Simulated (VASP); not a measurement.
Method: HSE06 screened hybrid, VASP's PBE PAW potentials (set 64) (plane waves; VASP).

VASP ran on this input.

### POSCAR
```
O48Si24
1
   10.0113141642     0.0000000000     0.0000000000
   -5.0056570820     8.6700526472     0.0000000000
    0.0000000000     0.0000000000    10.9995283526
Si O
24 48
Direct
  0.2625351338   0.2625351338   0.0000000000
  0.2374648662   0.0000000000   0.1666660000
  0.0000000000   0.2374648662   0.3333340000
  0.2625351338   0.2625351338   0.5000000000
  0.2374648662   0.0000000000   0.6666660000
  0.0000000000   0.2374648662   0.8333340000
  0.2625351338   0.7625351338   0.0000000000
  0.2374648662   0.5000000000   0.1666660000
  0.0000000000   0.7374648662   0.3333340000
  0.2625351338   0.7625351338   0.5000000000
  0.2374648662   0.5000000000   0.6666660000
  0.0000000000   0.7374648662   0.8333340000
  0.7625351338   0.2625351338   0.0000000000
  0.7374648662   0.0000000000   0.1666660000
  0.5000000000   0.2374648662   0.3333340000
  0.7625351338   0.2625351338   0.5000000000
  0.7374648662   0.0000000000   0.6666660000
  0.5000000000   0.2374648662   0.8333340000
  0.7625351338   0.7625351338   0.0000000000
  0.7374648662   0.5000000000   0.1666660000
  0.5000000000   0.7374648662   0.3333340000
  0.7625351338   0.7625351338   0.5000000000
  0.7374648662   0.5000000000   0.6666660000
  0.5000000000   0.7374648662   0.8333340000
  0.1293174767   0.2069509639   0.3960953340
  0.2930490361   0.4223665128   0.0627623340
  0.0776334872   0.3706825233   0.2294283340
  0.2069509639   0.1293174767   0.1039046660
  0.4223665128   0.2930490361   0.4372376660
  0.3706825233   0.0776334872   0.2705716660
  0.1293174767   0.2069509639   0.8960953340
  0.2930490361   0.4223665128   0.5627623340
  0.0776334872   0.3706825233   0.7294283340
  0.2069509639   0.1293174767   0.6039046660
  0.4223665128   0.2930490361   0.9372376660
  0.3706825233   0.0776334872   0.7705716660
  0.1293174767   0.7069509639   0.3960953340
  0.2930490361   0.9223665128   0.0627623340
  0.0776334872   0.8706825233   0.2294283340
  0.2069509639   0.6293174767   0.1039046660
  0.4223665128   0.7930490361   0.4372376660
  0.3706825233   0.5776334872   0.2705716660
  0.1293174767   0.7069509639   0.8960953340
  0.2930490361   0.9223665128   0.5627623340
  0.0776334872   0.8706825233   0.7294283340
  0.2069509639   0.6293174767   0.6039046660
  0.4223665128   0.7930490361   0.9372376660
  0.3706825233   0.5776334872   0.7705716660
  0.6293174767   0.2069509639   0.3960953340
  0.7930490361   0.4223665128   0.0627623340
  0.5776334872   0.3706825233   0.2294283340
  0.7069509639   0.1293174767   0.1039046660
  0.9223665128   0.2930490361   0.4372376660
  0.8706825233   0.0776334872   0.2705716660
  0.6293174767   0.2069509639   0.8960953340
  0.7930490361   0.4223665128   0.5627623340
  0.5776334872   0.3706825233   0.7294283340
  0.7069509639   0.1293174767   0.6039046660
  0.9223665128   0.2930490361   0.9372376660
  0.8706825233   0.0776334872   0.7705716660
  0.6293174767   0.7069509639   0.3960953340
  0.7930490361   0.9223665128   0.0627623340
  0.5776334872   0.8706825233   0.2294283340
  0.7069509639   0.6293174767   0.1039046660
  0.9223665128   0.7930490361   0.4372376660
  0.8706825233   0.5776334872   0.2705716660
  0.6293174767   0.7069509639   0.8960953340
  0.7930490361   0.9223665128   0.5627623340
  0.5776334872   0.8706825233   0.7294283340
  0.7069509639   0.6293174767   0.6039046660
  0.9223665128   0.7930490361   0.9372376660
  0.8706825233   0.5776334872   0.7705716660
```

**INCAR**
```
SYSTEM = O48Si24
PREC = Normal
ENCUT = 400
EDIFF = 1E-5
NELM = 50
ALGO = Normal
LREAL = Auto
LASPH = .TRUE.
ISMEAR = 0
SIGMA = 0.05
GGA = PE
LWAVE = .FALSE.
LCHARG = .FALSE.
NELMIN = 4
SYMPREC = 1E-4
HFSCREEN = 0.2
AEXX = 0.25
LHFCALC = .TRUE.
PRECFOCK = Fast
ISYM = 3
ISIF = 0
LVHAR = .TRUE.
```

KPOINTS:
```
Automatic mesh
0
G
  1 1 1
0 0 0
```

POTCAR, in this order: Si O (PBE.64 set). Program: vasp_gam. Read from the step before: WAVECAR.

The resulting files:

OSZICAR:
```
       N       E                     dE             d eps       ncg     rms          rms(c)
DAV:   1    -0.702442803525E+03   -0.70244E+03   -0.11837E+01   512   0.871E+00    0.155E+01
DAV:   2    -0.702532340470E+03   -0.89537E-01   -0.43196E-01   536   0.142E+00    0.112E+01
DAV:   3    -0.702495482150E+03    0.36858E-01   -0.42769E-02   536   0.416E-01    0.671E+00
DAV:   4    -0.702487835457E+03    0.76467E-02   -0.14244E-02   544   0.216E-01    0.382E+00
DAV:   5    -0.702485565555E+03    0.22699E-02   -0.16127E-03   544   0.958E-02    0.216E+00
DAV:   6    -0.702484780639E+03    0.78492E-03   -0.44206E-04   536   0.613E-02    0.122E+00
DAV:   7    -0.702484556021E+03    0.22462E-03   -0.12823E-04   544   0.347E-02    0.695E-01
DAV:   8    -0.702484491411E+03    0.64611E-04   -0.33639E-05   368   0.175E-02    0.397E-01
DAV:   9    -0.702484474619E+03    0.16791E-04   -0.15601E-05   328   0.117E-02    0.225E-01
DAV:  10    -0.702484472057E+03    0.25629E-05   -0.53496E-06   280   0.627E-03
   1 F= -.70248447E+03 E0= -.70248447E+03  d E =-.534946E-16
```

OUTCAR:
```
------------------------ aborting loop because EDIFF is reached ----------------------------------------
  volume of cell :      954.74
      direct lattice vectors                 reciprocal lattice vectors
    10.011314164  0.000000000  0.000000000     0.099886986  0.057669777  0.000000000
    -5.005657082  8.670052647  0.000000000     0.000000000  0.115339553  0.000000000
     0.000000000  0.000000000 10.999528353     0.000000000  0.000000000  0.090912989
 POSITION                                       TOTAL-FORCE (eV/Angst)
 -----------------------------------------------------------------------------------
      1.31416      2.27619      0.00000         0.007875      0.013640      0.000000
      2.37734      0.00000      1.83325        -0.015750      0.000000      0.000000
     -1.18867      2.05883      3.66652         0.007875     -0.013640      0.000000
      1.31416      2.27619      5.49976         0.007875      0.013640      0.000000
      2.37734      0.00000      7.33301        -0.015750      0.000000      0.000000
     -1.18867      2.05883      9.16628         0.007875     -0.013640      0.000000
     -1.18867      6.61122      0.00000         0.007875      0.013640      0.000000
     -0.12549      4.33503      1.83325        -0.015750      0.000000      0.000000
     -3.69150      6.39386      3.66652         0.007875     -0.013640      0.000000
     -1.18867      6.61122      5.49976         0.007875      0.013640      0.000000
     -0.12549      4.33503      7.33301        -0.015750      0.000000      0.000000
     -3.69150      6.39386      9.16628         0.007875     -0.013640      0.000000
      6.31982      2.27619      0.00000         0.007875      0.013640      0.000000
      7.38299      0.00000      1.83325        -0.015750      0.000000      0.000000
      3.81699      2.05883      3.66652         0.007875     -0.013640      0.000000
      6.31982      2.27619      5.49976         0.007875      0.013640      0.000000
      7.38299      0.00000      7.33301        -0.015750      0.000000      0.000000
      3.81699      2.05883      9.16628         0.007875     -0.013640      0.000000
      3.81699      6.61122      0.00000         0.007875      0.013640      0.000000
      4.88016      4.33503      1.83325        -0.015750      0.000000      0.000000
      1.31416      6.39386      3.66652         0.007875     -0.013640      0.000000
      3.81699      6.61122      5.49976         0.007875      0.013640      0.000000
      4.88016      4.33503      7.33301        -0.015750      0.000000      0.000000
      1.31416      6.39386      9.16628         0.007875     -0.013640      0.000000
      0.25871      1.79428      4.35686        -0.122432      0.290137      0.171378
      0.81958      3.66194      0.69036        -0.190050     -0.251098      0.171378
     -1.07830      3.21384      2.52360         0.312482     -0.039039      0.171378
      1.42453      1.12119      1.14290         0.312482      0.039039     -0.171378
      2.76154      2.54075      4.80941        -0.122432     -0.290137     -0.171378
      3.32241      0.67309      2.97616        -0.190050      0.251098     -0.171378
      0.25871      1.79428      9.85663        -0.122432      0.290137      0.171378
      0.81958      3.66194      6.19012        -0.190050     -0.251098      0.171378
     -1.07830      3.21384      8.02337         0.312482     -0.039039      0.171378
      1.42453      1.12119      6.64267         0.312482      0.039039     -0.171378
      2.76154      2.54075     10.30917        -0.122432     -0.290137     -0.171378
      3.32241      0.67309      8.47592        -0.190050      0.251098     -0.171378
     -2.24412      6.12930      4.35686        -0.122432      0.290137      0.171378
     -1.68324      7.99697      0.69036        -0.190050     -0.251098      0.171378
     -3.58112      7.54886      2.52360         0.312482     -0.039039      0.171378
     -1.07830      5.45622      1.14290         0.312482      0.039039     -0.171378
      0.25871      6.87578      4.80941        -0.122432     -0.290137     -0.171378
      0.81958      5.00811      2.97616        -0.190050      0.251098     -0.171378
     -2.24412      6.12930      9.85663        -0.122432      0.290137      0.171378
     -1.68324      7.99697      6.19012        -0.190050     -0.251098      0.171378
     -3.58112      7.54886      8.02337         0.312482     -0.039039      0.171378
     -1.07830      5.45622      6.64267         0.312482      0.039039     -0.171378
      0.25871      6.87578     10.30917        -0.122432     -0.290137     -0.171378
      0.81958      5.00811      8.47592        -0.190050      0.251098     -0.171378
      5.26437      1.79428      4.35686        -0.122432      0.290137      0.171378
      5.82524      3.66194      0.69036        -0.190050     -0.251098      0.171378
      3.92736      3.21384      2.52360         0.312482     -0.039039      0.171378
      6.43019      1.12119      1.14290         0.312482      0.039039     -0.171378
      7.76720      2.54075      4.80941        -0.122432     -0.290137     -0.171378
      8.32807      0.67309      2.97616        -0.190050      0.251098     -0.171378
      5.26437      1.79428      9.85663        -0.122432      0.290137      0.171378
      5.82524      3.66194      6.19012        -0.190050     -0.251098      0.171378
      3.92736      3.21384      8.02337         0.312482     -0.039039      0.171378
      6.43019      1.12119      6.64267         0.312482      0.039039     -0.171378
      7.76720      2.54075     10.30917        -0.122432     -0.290137     -0.171378
      8.32807      0.67309      8.47592        -0.190050      0.251098     -0.171378
      2.76154      6.12930      4.35686        -0.122432      0.290137      0.171378
      3.32241      7.99697      0.69036        -0.190050     -0.251098      0.171378
      1.42453      7.54886      2.52360         0.312482     -0.039039      0.171378
      3.92736      5.45622      1.14290         0.312482      0.039039     -0.171378
      5.26437      6.87578      4.80941        -0.122432     -0.290137     -0.171378
      5.82524      5.00811      2.97616        -0.190050      0.251098     -0.171378
      2.76154      6.12930      9.85663        -0.122432      0.290137      0.171378
      3.32241      7.99697      6.19012        -0.190050     -0.251098      0.171378
      1.42453      7.54886      8.02337         0.312482     -0.039039      0.171378
      3.92736      5.45622      6.64267         0.312482      0.039039     -0.171378
      5.26437      6.87578     10.30917        -0.122432     -0.290137     -0.171378
      5.82524      5.00811      8.47592        -0.190050      0.251098     -0.171378
 -----------------------------------------------------------------------------------
    total drift:                               -0.024033     -0.041708     -0.000035
  FREE ENERGIE OF THE ION-ELECTRON SYSTEM (eV)
  ---------------------------------------------------
  free  energy   TOTEN  =      -702.4844720566 eV

  energy  without entropy=     -702.4844720566  energy(sigma->0) =     -702.48447206

  exchange ACFDT corr.  =         0.00000000  see jH, gK, PRB 81, 115126
```
(Selected blocks of OUTCAR.)

File OUTCAR:
```
 val. band max:       -0.6962136152   @ k =   0.0000   0.0000   0.0000

 cond. band min:       6.8952346281   @ k =   0.0000   0.0000   0.0000


 Fermi energy:        -0.4006501357

 k-point     1 :       0.0000    0.0000    0.0000
  band No.  band energies     occupation
      1     -21.4781      2.00000
      2     -21.0158      2.00000
      3     -21.0155      2.00000
      4     -20.9955      2.00000
      5     -20.9955      2.00000
      6     -20.9953      2.00000
      7     -20.9389      2.00000
      8     -20.9389      2.00000
      9     -20.9387      2.00000
     10     -20.5207      2.00000
     11     -20.5205      2.00000
     12     -20.5205      2.00000
     13     -20.4943      2.00000
     14     -20.4941      2.00000
     15     -20.4941      2.00000
     16     -20.0203      2.00000
     17     -20.0200      2.00000
     18     -20.0200      2.00000
     19     -19.9568      2.00000
     20     -19.9565      2.00000
     21     -19.9181      2.00000
     22     -19.9178      2.00000
     23     -19.9178      2.00000
     24     -19.3845      2.00000
     25     -19.3843      2.00000
     26     -19.3843      2.00000
     27     -19.3669      2.00000
     28     -19.3663      2.00000
     29     -19.3663      2.00000
     30     -19.3382      2.00000
     31     -19.3382      2.00000
     32     -19.3378      2.00000
     33     -19.3282      2.00000
     34     -19.3282      2.00000
     35     -19.3282      2.00000
     36     -19.3234      2.00000
     37     -19.3234      2.00000
     38     -19.3234      2.00000
     39     -19.3228      2.00000
     40     -19.3218      2.00000
     41     -19.3185      2.00000
     42     -19.3185      2.00000
     43     -19.3179      2.00000
     44     -19.3144      2.00000
     45     -19.3140      2.00000
     46     -19.2959      2.00000
     47     -19.2955      2.00000
     48     -19.2828      2.00000
     49     -10.4712      2.00000
     50      -9.4577      2.00000
     51      -9.4577      2.00000
...
```

The supercell is sampled at Γ alone, which is coarse: total energies, pressure and levels can be off, energies of defects by several tenths of an eV.

The cell is a 2×2×2 supercell of α-quartz, the stable phase of SiO2 at ambient conditions. The cell's shape comes from a PBE relaxation.
